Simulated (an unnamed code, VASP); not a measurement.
**C214N in two plane-wave programs**

One calculation is typed for both programs; each brings its own data sets. How far apart do they land? The cell is taken from a series of runs on this material, whose earlier steps may have relaxed, scaled, displaced or heated it; both programs get it as it stands.

Main program and level: unnamed code; plane waves, with VASP 6.6.1 beside it; PBE.

### Step 1. The starting structure

The cell holds 215 atoms: 214 C and 1 N. Cell: a = 10.715 Å, b = 10.715 Å, c = 10.715 Å, α = 90.0°, β = 90.0°, γ = 90.0°. It derives from C (C (Fd-3m)). Nearest the centre at fractional (0.375, 0.375, 0.375): N215 at 0.86 Å, C31 at 1.92 Å, C16 at 1.92 Å, C78 at 1.93 Å, C105 at 2.09 Å, C107 at 2.09 Å, C106 at 2.09 Å, C36 at 2.62 Å. The cell carries charge −1.

### Step 2. The unnamed code: single point, PBE

The unnamed code runs on its default PAW (the set named soft_2) files.

With cell and atoms fixed, the geometry can't cause a difference; cores, projectors, grids and the points listed under the comparison can.

Input file input.yaml:

```yaml
crystal:
  lattice:
    - [10.71468701, 0.0, 0.0]
    - [0.0, 10.71468701, 0.0]
    - [0.0, 0.0, 10.71468701]
  atoms:
    - { symbol: C, position: [0.00014374947, -0.00013496298, -4.596084e-05] }
    - { symbol: C, position: [1.082606e-05, 0.16646690492, 0.16655590707] }
    - { symbol: C, position: [0.16674561737, -0.00026788639, 0.16655590707] }
    - { symbol: C, position: [0.16674561737, 0.16646690492, -0.00017888424] }
    - { symbol: C, position: [0.08347420566, 0.08319549321, 0.08328449535] }
    - { symbol: C, position: [0.08325094406, 0.24978115025, 0.2498701524] }
    - { symbol: C, position: [0.2500598627, 0.08297223161, 0.2498701524] }
    - { symbol: C, position: [0.2500598627, 0.24978115025, 0.08306123376] }
    - { symbol: C, position: [0.00021664856, -6.206389e-05, 0.3332886297] }
    - { symbol: C, position: [0.00036247853, 0.16671068233, 0.49989356408] }
    - { symbol: C, position: [0.16698939478, 8.376609e-05, 0.49989356408] }
    - { symbol: C, position: [0.16642076714, 0.16614205469, 0.33299494315] }
    - { symbol: C, position: [0.08350491647, 0.08322620402, 0.41663793447] }
    - { symbol: C, position: [0.08433100387, 0.25016106811, 0.58262934086] }
    - { symbol: C, position: [0.25043978056, 0.08405229142, 0.58262934086] }
    - { symbol: C, position: [0.25128706315, 0.2510083507, 0.41428817458] }
    - { symbol: C, position: [0.00027463117, -4.08128e-06, 0.66662340711] }
    - { symbol: C, position: [0.00029305735, 0.16661901175, 0.83322768087] }
    - { symbol: C, position: [0.16689772419, 1.43449e-05, 0.83322768087] }
    - { symbol: C, position: [0.16721288693, 0.16693417448, 0.6662938048] }
    - { symbol: C, position: [0.08369228283, 0.08341357039, 0.74981351566] }
    - { symbol: C, position: [0.08359902103, 0.24990561776, 0.91658367091] }
    - { symbol: C, position: [0.25018433021, 0.08332030858, 0.91658367091] }
    - { symbol: C, position: [0.25062295874, 0.25034424629, 0.74943769158] }
    - { symbol: C, position: [0.00021664856, 0.33319962756, 2.693826e-05] }
    - { symbol: C, position: [0.00036247853, 0.49980456193, 0.16679968448] }
    - { symbol: C, position: [0.16642076714, 0.33290594101, 0.16623105683] }
    - { symbol: C, position: [0.16698939478, 0.49980456193, 0.00017276823] }
    - { symbol: C, position: [0.08350491647, 0.41654893233, 0.08331520617] }
    - { symbol: C, position: [0.08433100387, 0.58254033872, 0.25025007026] }
    - { symbol: C, position: [0.25128706315, 0.41419917244, 0.25109735284] }
    - { symbol: C, position: [0.25043978056, 0.58254033872, 0.08414129357] }
    - { symbol: C, position: [0.00012903235, 0.33326229507, 0.33335129722] }
    - { symbol: C, position: [0.00015633992, 0.49993220385, 0.500021206] }
    - { symbol: C, position: [0.16805388112, 0.33425718422, 0.49904621743] }
    - { symbol: C, position: [0.16805388112, 0.49895721528, 0.33434618636] }
    - { symbol: C, position: [0.08382930922, 0.41659690555, 0.41668590769] }
    - { symbol: C, position: [0.0831572479, 0.58340612206, 0.58349512421] }
    - { symbol: C, position: [0.25064944202, 0.41821964583, 0.58284476861] }
    - { symbol: C, position: [0.25064944202, 0.58275576647, 0.41830864798] }
    - { symbol: C, position: [0.00040253848, 0.33338803845, 0.6664619558] }
    - { symbol: C, position: [-0.00011204147, 0.49982070901, 0.83366975555] }
    - { symbol: C, position: [0.16689202404, 0.33330593525, 0.83322611747] }
    - { symbol: C, position: [0.16547146829, 0.49965136903, 0.66783404826] }
    - { symbol: C, position: [0.08290110579, 0.41674992839, 0.75057729392] }
    - { symbol: C, position: [0.08353127824, 0.58323952749, 0.91684067439] }
    - { symbol: C, position: [0.25025714469, 0.41658105576, 0.91662527753] }
    - { symbol: C, position: [0.25000444731, 0.58327788352, 0.75018239561] }
    - { symbol: C, position: [0.00027463117, 0.66653440497, 8.492086e-05] }
    - { symbol: C, position: [0.00029305735, 0.83313867873, 0.16670801389] }
    - { symbol: C, position: [0.16721288693, 0.66620480265, 0.16702317662] }
    - { symbol: C, position: [0.16689772419, 0.83313867873, 0.00010334705] }
    - { symbol: C, position: [0.08369228283, 0.74972451351, 0.08350257253] }
    - { symbol: C, position: [0.08359902103, 0.91649466877, 0.24999461991] }
    - { symbol: C, position: [0.25062295874, 0.74934868943, 0.25043324844] }
    - { symbol: C, position: [0.25018433021, 0.91649466877, 0.08340931073] }
    - { symbol: C, position: [0.00040253848, 0.66637295365, 0.3334770406] }
    - { symbol: C, position: [-0.00011204147, 0.8335807534, 0.49990971116] }
    - { symbol: C, position: [0.16547146829, 0.66774504611, 0.49974037118] }
    - { symbol: C, position: [0.16689202404, 0.83313711533, 0.3333949374] }
    - { symbol: C, position: [0.08290110579, 0.75048829177, 0.41683893054] }
    - { symbol: C, position: [0.08353127824, 0.91675167224, 0.58332852964] }
    - { symbol: C, position: [0.25000444731, 0.75009339347, 0.58336688567] }
[... 36 lines left out ...]
    - { symbol: C, position: [0.49923592773, 0.33425718422, 0.16786417082] }
    - { symbol: C, position: [0.5002109163, 0.49993220385, -3.337039e-05] }
    - { symbol: C, position: [0.41687561799, 0.41659690555, 0.08363959892] }
    - { symbol: C, position: [0.41849835828, 0.58275576647, 0.25045973171] }
    - { symbol: C, position: [0.58303447891, 0.41821964583, 0.25045973171] }
    - { symbol: C, position: [0.58368483451, 0.58340612206, 0.0829675376] }
    - { symbol: "N", position: [0.32867127313, 0.32839256068, 0.32848156283] }
    - { symbol: C, position: [0.32440166982, 0.50791742275, 0.5080064249] }
    - { symbol: C, position: [0.5081961352, 0.32412295738, 0.5080064249] }
    - { symbol: C, position: [0.5081961352, 0.50791742275, 0.32421195952] }
    - { symbol: C, position: [0.41570538024, 0.58229765298, 0.58238665512] }
    - { symbol: C, position: [0.58257636543, 0.41542666779, 0.58238665512] }
    - { symbol: C, position: [0.58257636543, 0.58229765298, 0.41551566994] }
    - { symbol: C, position: [0.33405648146, 0.33377776902, 0.66581321784] }
    - { symbol: C, position: [0.33352421328, 0.49987819145, 0.83323395368] }
    - { symbol: C, position: [0.50015690389, 0.33324550083, 0.83323395368] }
    - { symbol: C, position: [0.49958531945, 0.49930660701, 0.6657662218] }
    - { symbol: C, position: [0.41683070274, 0.4165519903, 0.74945078007] }
    - { symbol: C, position: [0.41681757039, 0.58311342101, 0.91663925607] }
    - { symbol: C, position: [0.58339213346, 0.41653885794, 0.91663925607] }
    - { symbol: C, position: [0.58306525016, 0.58278653771, 0.74947138255] }
    - { symbol: C, position: [0.3336667509, 0.66637295365, 0.00021282818] }
    - { symbol: C, position: [0.3335846477, 0.83313711533, 0.16670231374] }
    - { symbol: C, position: [0.49993008148, 0.66774504611, 0.16528175799] }
    - { symbol: C, position: [0.50009942146, 0.8335807534, -0.00030175177] }
    - { symbol: C, position: [0.41702864084, 0.75048829177, 0.08271139549] }
    - { symbol: C, position: [0.41685976821, 0.91653627538, 0.25006743439] }
    - { symbol: C, position: [0.58355659597, 0.75009339347, 0.24981473701] }
    - { symbol: C, position: [0.58351823994, 0.91675167224, 0.08334156794] }
    - { symbol: C, position: [0.33405648146, 0.66572421569, 0.33386677116] }
    - { symbol: C, position: [0.33352421328, 0.83314495154, 0.49996719359] }
    - { symbol: C, position: [0.49958531945, 0.66567721966, 0.49939560915] }
    - { symbol: C, position: [0.50015690389, 0.83314495154, 0.33333450298] }
    - { symbol: C, position: [0.41683070274, 0.74936177792, 0.41664099244] }
    - { symbol: C, position: [0.41681757039, 0.91655025392, 0.58320242315] }
    - { symbol: C, position: [0.58306525016, 0.7493823804, 0.58287553986] }
    - { symbol: C, position: [0.58339213346, 0.91655025392, 0.41662786009] }
    - { symbol: C, position: [0.33358359098, 0.66741876974, 0.66750777189] }
    - { symbol: C, position: [0.33354772918, 0.83354078943, 0.83362979158] }
    - { symbol: C, position: [0.50008477579, 0.66651029848, 0.83320575087] }
    - { symbol: C, position: [0.50008477579, 0.83311674872, 0.66659930063] }
    - { symbol: C, position: [0.41666730791, 0.75035442302, 0.75044342516] }
    - { symbol: C, position: [0.41689371432, 0.91672592508, 0.91681492723] }
    - { symbol: C, position: [0.58352330162, 0.74992181326, 0.9164993028] }
    - { symbol: C, position: [0.58352330162, 0.91641030065, 0.7500108154] }
    - { symbol: C, position: [0.66681311741, -4.08128e-06, 8.492086e-05] }
    - { symbol: C, position: [0.6664835151, 0.16693417448, 0.16702317662] }
    - { symbol: C, position: [0.83341739118, 1.43449e-05, 0.16670801389] }
    - { symbol: C, position: [0.83341739118, 0.16661901175, 0.00010334705] }
    - { symbol: C, position: [0.75000322596, 0.08341357039, 0.08350257253] }
    - { symbol: C, position: [0.74962740188, 0.25034424629, 0.25043324844] }
    - { symbol: C, position: [0.91677338121, 0.08332030858, 0.24999461991] }
    - { symbol: C, position: [0.91677338121, 0.24990561776, 0.08340931073] }
    - { symbol: C, position: [0.6666516661, 0.00012382603, 0.3334770406] }
    - { symbol: C, position: [0.66802375856, 0.16519275585, 0.49974037118] }
    - { symbol: C, position: [0.83385946585, -0.00039075391, 0.49990971116] }
    - { symbol: C, position: [0.83341582777, 0.16661331159, 0.3333949374] }
    - { symbol: C, position: [0.75076700422, 0.08262239335, 0.41683893054] }
    - { symbol: C, position: [0.75037210591, 0.24972573486, 0.58336688567] }
    - { symbol: C, position: [0.91703038469, 0.08325256579, 0.58332852964] }
    - { symbol: C, position: [0.91681498783, 0.24997843225, 0.41667005791] }
    - { symbol: C, position: [0.66689516035, -0.00035382131, 0.66670545005] }
    - { symbol: C, position: [0.66684574339, 0.1665240542, 0.83349132833] }
    - { symbol: C, position: [0.833501698, -0.00011366081, 0.8333119877] }
    - { symbol: C, position: [0.83368103863, 0.1665240542, 0.66665603309] }
    - { symbol: C, position: [0.7501873174, 0.08320650889, 0.7499976071] }
    - { symbol: C, position: [0.75007988588, 0.2498497171, 0.91685723382] }
    - { symbol: C, position: [0.91683826972, 0.08326805672, 0.91664855941] }
    - { symbol: C, position: [0.91704694412, 0.2498497171, 0.74989017558] }
    - { symbol: C, position: [0.6666516661, 0.33338803845, 0.00021282818] }
    - { symbol: C, position: [0.66802375856, 0.49965136903, 0.16528175799] }
    - { symbol: C, position: [0.83341582777, 0.33330593525, 0.16670231374] }
    - { symbol: C, position: [0.83385946585, 0.49982070901, -0.00030175177] }
    - { symbol: C, position: [0.75076700422, 0.41674992839, 0.08271139549] }
    - { symbol: C, position: [0.75037210591, 0.58327788352, 0.24981473701] }
    - { symbol: C, position: [0.91681498783, 0.41658105576, 0.25006743439] }
    - { symbol: C, position: [0.91703038469, 0.58323952749, 0.08334156794] }
    - { symbol: C, position: [0.66600292814, 0.33377776902, 0.33386677116] }
    - { symbol: C, position: [0.6659559321, 0.49930660701, 0.49939560915] }
    - { symbol: C, position: [0.83342366398, 0.33324550083, 0.49996719359] }
    - { symbol: C, position: [0.83342366398, 0.49987819145, 0.33333450298] }
    - { symbol: C, position: [0.74964049037, 0.4165519903, 0.41664099244] }
    - { symbol: C, position: [0.74966109285, 0.58278653771, 0.58287553986] }
    - { symbol: C, position: [0.91682896637, 0.41653885794, 0.58320242315] }
    - { symbol: C, position: [0.91682896637, 0.58311342101, 0.41662786009] }
    - { symbol: C, position: [0.66769748219, 0.33330487853, 0.66750777189] }
    - { symbol: C, position: [0.66678901093, 0.49980606334, 0.83320575087] }
    - { symbol: C, position: [0.83381950188, 0.33326901673, 0.83362979158] }
    - { symbol: C, position: [0.83339546117, 0.49980606334, 0.66659930063] }
    - { symbol: C, position: [0.75063313546, 0.41638859546, 0.75044342516] }
    - { symbol: C, position: [0.7502005257, 0.58324458917, 0.9164993028] }
    - { symbol: C, position: [0.91700463753, 0.41661500187, 0.91681492723] }
    - { symbol: C, position: [0.9166890131, 0.58324458917, 0.7500108154] }
    - { symbol: C, position: [0.66689516035, 0.6666164479, -0.00026481916] }
    - { symbol: C, position: [0.66684574339, 0.83340232618, 0.16661305635] }
    - { symbol: C, position: [0.83368103863, 0.66656703094, 0.16661305635] }
    - { symbol: C, position: [0.833501698, 0.83322298556, -2.465866e-05] }
    - { symbol: C, position: [0.7501873174, 0.74990860495, 0.08329551103] }
    - { symbol: C, position: [0.75007988588, 0.91676823167, 0.24993871924] }
    - { symbol: C, position: [0.91704694412, 0.74980117343, 0.24993871924] }
    - { symbol: C, position: [0.91683826972, 0.91655955727, 0.08335705887] }
    - { symbol: C, position: [0.66769748219, 0.66741876974, 0.33339388068] }
    - { symbol: C, position: [0.66678901093, 0.83311674872, 0.49989506549] }
    - { symbol: C, position: [0.83339546117, 0.66651029848, 0.49989506549] }
    - { symbol: C, position: [0.83381950188, 0.83354078943, 0.33335801888] }
    - { symbol: C, position: [0.75063313546, 0.75035442302, 0.41647759761] }
    - { symbol: C, position: [0.7502005257, 0.91641030065, 0.58333359132] }
    - { symbol: C, position: [0.9166890131, 0.74992181326, 0.58333359132] }
    - { symbol: C, position: [0.91700463753, 0.91672592508, 0.41670400401] }
    - { symbol: C, position: [0.6664963844, 0.66621767195, 0.6663066741] }
    - { symbol: C, position: [0.66679976359, 0.83311342473, 0.83320242687] }
    - { symbol: C, position: [0.83339213717, 0.66652105115, 0.83320242687] }
    - { symbol: C, position: [0.83339213717, 0.83311342473, 0.66661005329] }
    - { symbol: C, position: [0.74999653048, 0.74971781804, 0.74980682018] }
    - { symbol: C, position: [0.7501565356, 0.91655977309, 0.91664877524] }
    - { symbol: C, position: [0.91683848554, 0.74987782315, 0.91664877524] }
    - { symbol: C, position: [0.91683848554, 0.91655977309, 0.7499668253] }
  host:
    repeats: [3, 3, 3]
    atoms:
      - { symbol: C, position: [0.0, 0.0, 0.0] }
      - { symbol: C, position: [0.0, 0.5, 0.5] }
      # ... 6 more atoms of the perfect host
total_charge: -1
basis:
  ecutwfc: 420
  xc_grid: 2
hamiltonian:
  xc: pbe
kpoints:
  mp_grid: { grid: [1, 1, 1] }
magnetization:
  spin_polarized: true
  initial_magnetization: 2
  spin_locking: { lock_magnetization: hard }
scf:
  occupations: { method: fermi_dirac, width: 0.01 }
  max_iter: 60
  n_extra_bands: 16
  lower_state_search: "off"
output:
  forces: true
  eigenvalues: true
checkpoint:
  read: "../exc.ground.qm1_M2.run"
  write: "../exc0_qm1_M2.ground.l1.run"
  compress: false
  write_wavefunctions: false
  write_every: 100000
```

The run is started by

```
> dft run input.yaml --threads 12 --pin off --max-ram 56524MiB --backend cuda --events-out ev --progress --plain --runs-dir out
```

What it wrote:

```text
Warning: the band count 448 (scf.n_extra_bands) hosts the net moment |M| = 2.0000 μB (N_el = 862) but caps the reachable moment at 2·n_bands − N_el = 34.0000 μB, below the 647 bands that the automatic [...]
Warning: checkpoint.read: the run can stay near the saved state's solution: 215 site(s) moved relative to the saved geometry (max |Δs| = 5.485e-3 fractional); the SCF starts from the saved state under [...]
[...]
Engine: dft, aarch64-unknown-linux-gnu
[...]
Pseudopotential: C, paw, valence charge 4, recommended cutoff 420 eV (normal), C.paw
Pseudopotential: N, paw, valence charge 5, recommended cutoff 420 eV (normal), N.paw
Functional definition: PBE
[...]
Crystal: 215 atoms, lattice volume = 1230.094 Å³
[...]
SCF iter   1: F=—  HF=-54034.159757 eV  |F-HF|=—  |Δ(HF+E_count)|=         —  Δρ=2.82e-3 (↑2.82e-3 ↓2.36e-3)  dr2=1.53e-1  dr2_m=1.78e-2  M=2.000 μB ∫|m|=2.254 μB  β_m=0.30  ethr=1.77e-5  ⟨swp⟩=2.0  H [...]
preconditioner: auto → Resta (q_TF=auto, 2.571 Å⁻¹)  ε∞=6.4  [insulator: Δε(μ)=1.483 eV  Ē_g=13.367 eV  σ=0.010 eV  W_gap=1.00  n_scr=364 (ndim 8)  ℏωp=31.1 eV  f_vac=0.000  D(μ)=0.00/eV (n_scr^D=0)   [...]
spin=Collinear: Resta preconditioning applied to the charge; magnetization (m = ρ↑ − ρ↓) channel mixes plain (no charge-response kernel on spin).
SCF iter   2: F=—  HF=-54034.144816 eV  |F-HF|=—  |Δ(HF+E_count)|=   1.49e-2  Δρ=1.98e-3 (↑1.98e-3 ↓1.64e-3)  dr2=7.08e-2  dr2_m=9.36e-3  M=2.000 μB ∫|m|=2.256 μB  β_m=0.62  ethr=1.77e-5  ⟨swp⟩=2.5  H [...]
SCF iter   3: F=—  HF=-54034.136724 eV  |F-HF|=—  |Δ(HF+E_count)|=   8.09e-3  Δρ=2.17e-4 (↑2.17e-4 ↓1.96e-4)  dr2=7.53e-4  dr2_m=1.51e-4  M=2.000 μB ∫|m|=2.262 μB  β_m=0.65  ethr=8.21e-6  ⟨swp⟩=3.5  H [...]
[...]
SCF 1 converged in 7 iterations: F = -54034.142150 eV  dr2 = 3.81e-8
[...]
SCF converged after 7 iterations
[...]
```

Elapsed: 2.5 s, on 1 × NVIDIA GB200 with 12 threads of Arm Neoverse V2, shared host; peak memory 1.3 GiB.

[end of part 1 of 2]

[Lines on the potential files, build, host, timing and source positions are cut from VASP's logs without a mark.]

[Logs are printed without paths, hosts, clocks, repeated set-up lines and the standing remarks that a program may print on its own settings, such as how far it seeks lower states.]

[Hosts, paths, dates, database ids (printed as entryN), source tags and the programs' standing remarks are cut or masked in the printed files.]

[VASP runs that did not converge can be left out without a line of their own.]
